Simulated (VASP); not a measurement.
OSZICAR of a VASP run on Ti₂₄HO₄₈:

File OSZICAR:
```
...
RMM:   7    -0.633883458571E+03    0.10471E-04   -0.39113E-05   348   0.161E-02    0.162E-02
RMM:   8    -0.633883459715E+03   -0.11447E-05   -0.13516E-05   278   0.922E-03
  16 F= -.63388346E+03 E0= -.63384747E+03  d E =-.887271E-03
       N       E                     dE             d eps       ncg     rms          rms(c)
DAV:   1    -0.633883262470E+03    0.19610E-03   -0.31675E-01   464   0.125E+00    0.136E-01
RMM:   2    -0.633883763152E+03   -0.50068E-03   -0.75076E-03   470   0.221E-01    0.113E-01
RMM:   3    -0.633883897538E+03   -0.13439E-03   -0.19900E-03   514   0.983E-02    0.617E-02
RMM:   4    -0.633883905406E+03   -0.78688E-05   -0.34010E-04   487   0.493E-02    0.756E-02
RMM:   5    -0.633883878050E+03    0.27356E-04   -0.16934E-04   471   0.366E-02    0.582E-02
RMM:   6    -0.633883886941E+03   -0.88913E-05   -0.12026E-04   429   0.258E-02    0.632E-02
RMM:   7    -0.633883850542E+03    0.36399E-04   -0.57381E-05   387   0.208E-02    0.146E-02
RMM:   8    -0.633883852807E+03   -0.22651E-05   -0.18321E-05   283   0.997E-03
  17 F= -.63388385E+03 E0= -.63384787E+03  d E =-.128036E-02
       N       E                     dE             d eps       ncg     rms          rms(c)
DAV:   1    -0.633884476939E+03   -0.62640E-03   -0.37456E-02   480   0.458E-01    0.564E-02
RMM:   2    -0.633884531266E+03   -0.54328E-04   -0.11580E-03   470   0.982E-02    0.745E-02
RMM:   3    -0.633884562960E+03   -0.31694E-04   -0.36137E-04   512   0.459E-02    0.589E-02
RMM:   4    -0.633884549957E+03    0.13002E-04   -0.81100E-05   462   0.258E-02    0.469E-02
RMM:   5    -0.633884532929E+03    0.17028E-04   -0.53681E-05   386   0.183E-02    0.226E-02
RMM:   6    -0.633884530607E+03    0.23224E-05   -0.25239E-05   293   0.124E-02
  18 F= -.63388453E+03 E0= -.63384853E+03  d E =-.677800E-03
       N       E                     dE             d eps       ncg     rms          rms(c)
DAV:   1    -0.633884827079E+03   -0.29415E-03   -0.33583E-01   464   0.137E+00    0.170E-01
RMM:   2    -0.633885258174E+03   -0.43109E-03   -0.10815E-02   470   0.299E-01    0.208E-01
RMM:   3    -0.633885551813E+03   -0.29364E-03   -0.33853E-03   523   0.138E-01    0.157E-01
RMM:   4    -0.633885582026E+03   -0.30213E-04   -0.79467E-04   472   0.788E-02    0.176E-01
RMM:   5    -0.633885387598E+03    0.19443E-03   -0.55981E-04   494   0.603E-02    0.101E-01
RMM:   6    -0.633885379624E+03    0.79736E-05   -0.37152E-04   487   0.464E-02    0.949E-02
RMM:   7    -0.633885352583E+03    0.27041E-04   -0.18225E-04   458   0.344E-02    0.727E-02
RMM:   8    -0.633885306482E+03    0.46102E-04   -0.67760E-05   405   0.223E-02    0.313E-02
RMM:   9    -0.633885289398E+03    0.17083E-04   -0.89473E-05   443   0.179E-02    0.120E-02
RMM:  10    -0.633885290496E+03   -0.10974E-05   -0.25474E-05   294   0.973E-03
  19 F= -.63388529E+03 E0= -.63384936E+03  d E =-.143769E-02
       N       E                     dE             d eps       ncg     rms          rms(c)
DAV:   1    -0.633885731642E+03   -0.44224E-03   -0.65397E-02   496   0.616E-01    0.588E-02
RMM:   2    -0.633885849612E+03   -0.11797E-03   -0.15379E-03   470   0.114E-01    0.537E-02
RMM:   3    -0.633885895804E+03   -0.46191E-04   -0.42526E-04   504   0.520E-02    0.545E-02
RMM:   4    -0.633885885159E+03    0.10645E-04   -0.99282E-05   469   0.289E-02    0.424E-02
RMM:   5    -0.633885881625E+03    0.35339E-05   -0.53957E-05   387   0.196E-02
  20 F= -.63388588E+03 E0= -.63384996E+03  d E =-.591130E-03
       N       E                     dE             d eps       ncg     rms          rms(c)
DAV:   1    -0.633885605753E+03    0.27941E-03   -0.36081E-01   464   0.145E+00    0.142E-01
RMM:   2    -0.633886278736E+03   -0.67298E-03   -0.84134E-03   470   0.265E-01    0.151E-01
RMM:   3    -0.633886487389E+03   -0.20865E-03   -0.23542E-03   504   0.123E-01    0.136E-01
RMM:   4    -0.633886365259E+03    0.12213E-03   -0.51013E-04   482   0.650E-02    0.784E-02
RMM:   5    -0.633886382013E+03   -0.16754E-04   -0.32105E-04   478   0.479E-02    0.865E-02
RMM:   6    -0.633886327278E+03    0.54735E-04   -0.17673E-04   472   0.370E-02    0.572E-02
RMM:   7    -0.633886316781E+03    0.10497E-04   -0.79498E-05   420   0.223E-02    0.426E-02
RMM:   8    -0.633886300754E+03    0.16027E-04   -0.30237E-05   314   0.147E-02    0.976E-03
RMM:   9    -0.633886300836E+03   -0.82226E-07   -0.14040E-05   276   0.819E-03
  21 F= -.63388630E+03 E0= -.63385044E+03  d E =-.101034E-02
       N       E                     dE             d eps       ncg     rms          rms(c)
DAV:   1    -0.633886699884E+03   -0.39913E-03   -0.61083E-02   464   0.593E-01    0.568E-02
RMM:   2    -0.633886800600E+03   -0.10072E-03   -0.14711E-03   469   0.111E-01    0.549E-02
RMM:   3    -0.633886841323E+03   -0.40723E-04   -0.40912E-04   505   0.503E-02    0.485E-02
RMM:   4    -0.633886842349E+03   -0.10257E-05   -0.97628E-05   468   0.283E-02
  22 F= -.63388684E+03 E0= -.63385104E+03  d E =-.541512E-03
       N       E                     dE             d eps       ncg     rms          rms(c)
DAV:   1    -0.633886733601E+03    0.10772E-03   -0.33570E-01   464   0.139E+00    0.138E-01
RMM:   2    -0.633887264508E+03   -0.53091E-03   -0.78268E-03   470   0.258E-01    0.145E-01
RMM:   3    -0.633887511430E+03   -0.24692E-03   -0.22657E-03   502   0.119E-01    0.148E-01
RMM:   4    -0.633887395843E+03    0.11559E-03   -0.52433E-04   481   0.661E-02    0.936E-02
RMM:   5    -0.633887383094E+03    0.12750E-04   -0.31739E-04   476   0.472E-02    0.837E-02
RMM:   6    -0.633887317873E+03    0.65220E-04   -0.18667E-04   472   0.375E-02    0.437E-02
RMM:   7    -0.633887338490E+03   -0.20617E-04   -0.10065E-04   423   0.242E-02    0.626E-02
RMM:   8    -0.633887303261E+03    0.35229E-04   -0.39690E-05   354   0.173E-02    0.120E-02
RMM:   9    -0.633887302351E+03    0.90995E-06   -0.16677E-05   278   0.856E-03
  23 F= -.63388730E+03 E0= -.63385146E+03  d E =-.100151E-02
       N       E                     dE             d eps       ncg     rms          rms(c)
DAV:   1    -0.633887587559E+03   -0.28430E-03   -0.14192E-02   512   0.288E-01    0.335E-02
RMM:   2    -0.633887610890E+03   -0.23331E-04   -0.45150E-04   470   0.613E-02    0.450E-02
RMM:   3    -0.633887622689E+03   -0.11798E-04   -0.13827E-04   488   0.291E-02    0.364E-02
RMM:   4    -0.633887616865E+03    0.58235E-05   -0.29252E-05   300   0.157E-02
  24 F= -.63388762E+03 E0= -.63385178E+03  d E =-.314514E-03
       N       E                     dE             d eps       ncg     rms          rms(c)
DAV:   1    -0.633887791035E+03   -0.16835E-03   -0.12504E-01   464   0.854E-01    0.105E-01
RMM:   2    -0.633888026437E+03   -0.23540E-03   -0.37907E-03   470   0.179E-01    0.156E-01
RMM:   3    -0.633888065535E+03   -0.39098E-04   -0.12002E-03   511   0.860E-02    0.110E-01
RMM:   4    -0.633888002049E+03    0.63487E-04   -0.20922E-04   474   0.423E-02    0.718E-02
RMM:   5    -0.633887989258E+03    0.12790E-04   -0.22254E-04   493   0.358E-02    0.665E-02
RMM:   6    -0.633887983216E+03    0.60425E-05   -0.12602E-04   457   0.282E-02    0.580E-02
RMM:   7    -0.633887958272E+03    0.24944E-04   -0.51917E-05   388   0.195E-02    0.237E-02
RMM:   8    -0.633887953083E+03    0.51884E-05   -0.17164E-05   277   0.107E-02
  25 F= -.63388795E+03 E0= -.63385208E+03  d E =-.650732E-03
       N       E                     dE             d eps       ncg     rms          rms(c)
DAV:   1    -0.633888107916E+03   -0.14964E-03   -0.39932E-02   480   0.469E-01    0.448E-02
RMM:   2    -0.633888189106E+03   -0.81191E-04   -0.10544E-03   470   0.874E-02    0.546E-02
RMM:   3    -0.633888212563E+03   -0.23457E-04   -0.26649E-04   506   0.394E-02    0.373E-02
RMM:   4    -0.633888216215E+03   -0.36519E-05   -0.55389E-05   406   0.214E-02
  26 F= -.63388822E+03 E0= -.63385226E+03  d E =-.263132E-03
       N       E                     dE             d eps       ncg     rms          rms(c)
DAV:   1    -0.633888206230E+03    0.63337E-05   -0.50329E-02   464   0.527E-01    0.598E-02
RMM:   2    -0.633888321244E+03   -0.11501E-03   -0.12031E-03   470   0.947E-02    0.916E-02
RMM:   3    -0.633888309004E+03    0.12240E-04   -0.30903E-04   502   0.442E-02    0.487E-02
RMM:   4    -0.633888298116E+03    0.10888E-04   -0.55105E-05   413   0.204E-02    0.336E-02
RMM:   5    -0.633888307826E+03   -0.97105E-05   -0.49138E-05   377   0.183E-02
  27 F= -.63388831E+03 E0= -.63385247E+03  d E =-.354743E-03
       N       E                     dE             d eps       ncg     rms          rms(c)
DAV:   1    -0.633888490156E+03   -0.19204E-03   -0.34836E-02   464   0.449E-01    0.541E-02
RMM:   2    -0.633888575334E+03   -0.85178E-04   -0.10429E-03   470   0.913E-02    0.896E-02
RMM:   3    -0.633888564323E+03    0.11011E-04   -0.31829E-04   507   0.459E-02    0.494E-02
RMM:   4    -0.633888553875E+03    0.10448E-04   -0.60304E-05   434   0.218E-02    0.370E-02
RMM:   5    -0.633888557460E+03   -0.35848E-05   -0.51698E-05   386   0.191E-02
  28 F= -.63388856E+03 E0= -.63385263E+03  d E =-.249634E-03
       N       E                     dE             d eps       ncg     rms          rms(c)
DAV:   1    -0.633888583754E+03   -0.29879E-04   -0.34447E-02   464   0.446E-01    0.621E-02
RMM:   2    -0.633888813921E+03   -0.23017E-03   -0.11492E-03   470   0.937E-02    0.160E-01
RMM:   3    -0.633888633571E+03    0.18035E-03   -0.37042E-04   485   0.549E-02    0.517E-02
RMM:   4    -0.633888626123E+03    0.74481E-05   -0.76679E-05   456   0.217E-02
  29 F= -.63388863E+03 E0= -.63385267E+03  d E =-.318296E-03
```

Q: Which electronic solver shows in the log?

A: Each ionic step opens with blocked Davidson (DAV) and goes on with RMM-DIIS (RMM). The INCAR had ALGO = Fast.

Q: Can the final energy be trusted as converged?

A: The run converged. It stopped with EDIFF = 1E-5, NELM = 100, NSW = 120 and EDIFFG = -0.03 after 29 ionic steps (PBE GGA, plane waves, VASP's PBE PAW potentials (set 64)).  The cell is charged, with a uniform compensating background. The supercell is sampled at Γ alone, which is coarse: total energies, pressure and levels can be off, energies of defects by several tenths of an eV.

The cell is a supercell with a defect, built from TiO2 (rutile): H_i, charge -1. The run is not spin-polarised, so no state with unpaired spins was tried. The top two electrons are smeared over three close levels at the foot of the conduction band, so the energy is not that of a hydride ion with its electrons bound at hydrogen.
